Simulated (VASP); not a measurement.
Method: PBEsol GGA, VASP's PBE PAW potentials (set 64) (plane waves; VASP).

Input for VASP

**INCAR**
```
# general
SYSTEM  = Pm
PREC    = Accurate
ENCUT   = 400
LREAL   = .FALSE.
LASPH   = .TRUE.

# electronic loop
EDIFF   = 1E-6
NELM    = 100
ALGO    = Normal
LMAXMIX = 6

# smearing
ISMEAR  = 1
SIGMA   = 0.1

# functional
GGA     = PS

# ions
IBRION  = 2
NSW     = 60
ISIF    = 3
EDIFFG  = -0.01

# output
LWAVE   = .FALSE.
LCHARG  = .FALSE.
```

File KPOINTS:
```
kpoints
0
gamma
11 11 11
```

**POSCAR**
```
Pm
1.0
 -2.0327930000   2.0327930000   2.0327930000
  2.0327930000  -2.0327930000   2.0327930000
  2.0327930000   2.0327930000  -2.0327930000
Pm
1
Cart
  0.0000000000   0.0000000000   0.0000000000
```

POTCAR, in this order: Pm_3 (PBE.64 set). Program: vasp_std.

What VASP printed:

**OSZICAR**
```
       N       E                     dE             d eps       ncg     rms          rms(c)
DAV:   1     0.150067325302E+02    0.15007E+02   -0.45110E+03  1016   0.833E+02
DAV:   2    -0.458232515498E+01   -0.19589E+02   -0.19109E+02  1232   0.133E+02
DAV:   3    -0.500134507852E+01   -0.41902E+00   -0.41102E+00  1340   0.156E+01
DAV:   4    -0.500411141135E+01   -0.27663E-02   -0.27616E-02  1437   0.116E+00
DAV:   5    -0.500412771183E+01   -0.16300E-04   -0.16257E-04  1314   0.479E-02    0.171E+01
DAV:   6    -0.499592210554E+01    0.82056E-02   -0.17377E-02  1070   0.106E+00    0.103E+01
DAV:   7    -0.499598755051E+01   -0.65445E-04   -0.23282E-02  1055   0.120E+00    0.199E-01
DAV:   8    -0.499552554458E+01    0.46201E-03   -0.18124E-03  1108   0.362E-01    0.196E-02
DAV:   9    -0.499552728762E+01   -0.17430E-05   -0.19386E-05  1211   0.447E-02    0.704E-03
DAV:  10    -0.499552726282E+01    0.24802E-07   -0.87307E-07   805   0.829E-03
   1 F= -.49955273E+01 E0= -.49949452E+01  d E =-.499553E+01
       N       E                     dE             d eps       ncg     rms          rms(c)
DAV:   1    -0.510888978728E+01   -0.11336E+00   -0.26038E+00  1008   0.148E+01    0.172E+00
DAV:   2    -0.502250883296E+01    0.86381E-01   -0.12663E-01  1008   0.318E+00    0.695E-01
DAV:   3    -0.500037041991E+01    0.22138E-01   -0.88230E-02  1025   0.258E+00    0.611E-01
DAV:   4    -0.500047339393E+01   -0.10297E-03   -0.56485E-04  1058   0.263E-01    0.462E-01
DAV:   5    -0.500054805204E+01   -0.74658E-04   -0.14755E-04  1064   0.977E-02    0.105E-02
DAV:   6    -0.500054888061E+01   -0.82857E-06   -0.22922E-06  1035   0.150E-02
   2 F= -.50005489E+01 E0= -.50000257E+01  d E =-.502162E-02
       N       E                     dE             d eps       ncg     rms          rms(c)
DAV:   1    -0.500121884683E+01   -0.67079E-03   -0.15311E-02  1010   0.114E+00    0.136E-01
DAV:   2    -0.500071679288E+01    0.50205E-03   -0.73546E-04  1012   0.243E-01    0.532E-02
DAV:   3    -0.500058703935E+01    0.12975E-03   -0.50748E-04  1037   0.195E-01    0.512E-02
DAV:   4    -0.500058640901E+01    0.63034E-06   -0.62808E-06  1054   0.239E-02
   3 F= -.50005864E+01 E0= -.50000599E+01  d E =-.505915E-02
       N       E                     dE             d eps       ncg     rms          rms(c)
DAV:   1    -0.500092801883E+01   -0.34098E-03   -0.84691E-03  1009   0.849E-01    0.103E-01
DAV:   2    -0.500064080172E+01    0.28722E-03   -0.42024E-04  1012   0.183E-01    0.402E-02
DAV:   3    -0.500056684708E+01    0.73955E-04   -0.28974E-04  1035   0.147E-01    0.387E-02
DAV:   4    -0.500056606501E+01    0.78207E-06   -0.35063E-06  1025   0.179E-02
   4 F= -.50005661E+01 E0= -.50000367E+01  d E =-.503880E-02
```

### OUTCAR
```
------------------------ aborting loop because EDIFF is reached ----------------------------------------
  FORCE on cell =-STRESS in cart. coord.  units (eV):
  Direction    XX          YY          ZZ          XY          YZ          ZX
  --------------------------------------------------------------------------------------
  Total       -0.0041567     -0.0041567     -0.0041567      0.0000000     -0.0000000      0.0000000
  in kB       -0.2051026     -0.2051026     -0.2051026      0.0000000     -0.0000000      0.0000000
  external PRESSURE =      -0.2051026 kB  Pullay stress =       0.0000000 kB
  volume of cell :       32.47
      direct lattice vectors                 reciprocal lattice vectors
    -2.009748957  2.009748957  2.009748957     0.000000000  0.248787292  0.248787292
     2.009748957 -2.009748957  2.009748957     0.248787292  0.000000000  0.248787292
     2.009748957  2.009748957 -2.009748957     0.248787292  0.248787292  0.000000000
 POSITION                                       TOTAL-FORCE (eV/Angst)
 -----------------------------------------------------------------------------------
      0.00000      0.00000     -0.00000        -0.000000     -0.000000     -0.000000
 -----------------------------------------------------------------------------------
    total drift:                                0.000000      0.000000      0.000000
  FREE ENERGIE OF THE ION-ELECTRON SYSTEM (eV)
  ---------------------------------------------------
  free  energy   TOTEN  =        -5.0005660650 eV

  energy  without entropy=       -4.9989780009  energy(sigma->0) =       -5.00003671

 reached required accuracy - stopping structural energy minimisation
```
(Selected blocks of OUTCAR.)

**CONTCAR**
```
Pm
   1.00000000000000
    -2.0097489565568072    2.0097489565568072    2.0097489565568072
     2.0097489565568072   -2.0097489565568072    2.0097489565568072
     2.0097489565568072    2.0097489565568072   -2.0097489565568072
  Pm
     1
Direct
     0.0000000000000000    0.0000000000000000    0.0000000000000000
```

File OUTCAR:
```
 val. band max:        3.2907781053   @ k =  -0.3636  -0.4545   0.0909

 cond. band min:       3.3224738704   @ k =   0.1818   0.1818   0.0909


 Fermi energy:         3.3203231210

 k-point     1 :       0.0000    0.0000    0.0000
  band No.  band energies     occupation
      1     -36.0603      2.00000
      2     -15.7569      2.00000
      3     -15.7569      2.00000
      4     -15.7569      2.00000
      5      -0.8781      2.00000
      6       4.8982     -0.00000
      7       4.8982     -0.00000
      8       4.8982     -0.00000
      9       7.2668      0.00000

 k-point     2 :       0.0909    0.0000    0.0000
  band No.  band energies     occupation
      1     -36.0490      2.00000
      2     -15.8582      2.00000
      3     -15.7870      2.00000
      4     -15.7579      2.00000
      5      -0.6125      2.00000
      6       4.7070     -0.00000
      7       4.8214     -0.00000
      8       5.1683     -0.00000
      9       6.9607      0.00000

 k-point     3 :       0.1818    0.0000    0.0000
  band No.  band energies     occupation
      1     -36.0185      2.00000
      2     -16.1198      2.00000
      3     -15.8663      2.00000
      4     -15.7606      2.00000
      5       0.0844      2.00000
      6       4.2577     -0.00000
      7       4.4883     -0.00000
      8       5.9577      0.00000
      9       6.7163      0.00000

 k-point     4 :       0.2727    0.0000    0.0000
  band No.  band energies     occupation
      1     -35.9782      2.00000
      2     -16.4431      2.00000
      3     -15.9676      2.00000
      4     -15.7641      2.00000
      5       0.8687      2.00000
      6       3.7658     -0.00000
      7       4.2041     -0.00000
      8       6.9386      0.00000
      9       7.2006      0.00000

 k-point     5 :       0.3636    0.0000    0.0000
  band No.  band energies     occupation
      1     -35.9407      2.00000
      2     -16.7237      2.00000
      3     -16.0583      2.00000
...
```

The 4f electrons are frozen in the core of the lanthanide potential, so 4f levels and their magnetism are missing. This cell is a metal: the small split between the printed band edges comes from the finite k-mesh and is no gap. Energy and stress use the plane-wave basis of the starting cell.

The structure was generated: Pm was put into the bcc type (Im-3m), which need not be its known phase. This run relaxes it. Symmetry was kept, so distortions that lower it aren't found.
